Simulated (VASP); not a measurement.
Given:

```
MnSi
1.0
    4.43896     0.00000     0.00000
    0.00000     4.43896     0.00000
    0.00000     0.00000     4.43896
Mn Si
4 4
Direct
  0.36354   0.13646   0.86354
  0.13646   0.86354   0.36354
  0.86354   0.36354   0.13646
  0.63646   0.63646   0.63646
  0.65422   0.84578   0.15422
  0.84578   0.15422   0.65422
  0.15422   0.65422   0.84578
  0.34578   0.34578   0.34578
```

Method: PBE GGA, VASP's PBE PAW potentials (set 64) (plane waves; VASP 6.6.1). Numerical set-up: 300 eV cut-off, 8×8×8 Γ-centred mesh shifted by (0.5, 0.5, 0.5), Fermi-Dirac smearing of 0.10 eV, potentials Mn_pv Si.

At this cut-off the stress carries a Pulay error, which pulls relaxed volumes low. Energy and stress use the plane-wave basis of the starting cell. The run has a spin-polarised start. Other spin orders were not tried in this run.

Problem. The ions, cell shape and volume are relaxed. Which structure does the run end with?

Solution. 
```
MnSi
1.0
    4.50645     0.00000     0.00000
    0.00000     4.50645     0.00000
    0.00000     0.00000     4.50645
Mn Si
4 4
Direct
  0.36311   0.13689   0.86311
  0.13689   0.86311   0.36311
  0.86311   0.36311   0.13689
  0.63689   0.63689   0.63689
  0.65478   0.84522   0.15478
  0.84522   0.15478   0.65478
  0.15478   0.65478   0.84522
  0.34522   0.34522   0.34522
```
Space group P2_13 (198), at a tolerance of 0.03 Å. The cell ends with 3.70 μB, on the sites 0.98 0.98 0.98 0.98 -0.05 -0.05 -0.05 -0.05 μB.

Problem. How do energy and volume change from the first to the last step?

Solution. The energy (σ→0) changes by -18.1 meV/atom and the volume by +4.6 %, in 6 ionic steps.

The structure comes from a computed database's MnSi entry, with the cell rescaled before the run, so the changes in energy and volume partly reflect that rescaling; how it stands against other phases isn't given here. This run relaxes it. Symmetry was kept, so distortions that lower it aren't found. The run is one of a series of settings (EDIFFG = -0.01, IBRION = 2, ISIF = 3, NSW = 50 against the base run), some of them coarse on purpose.
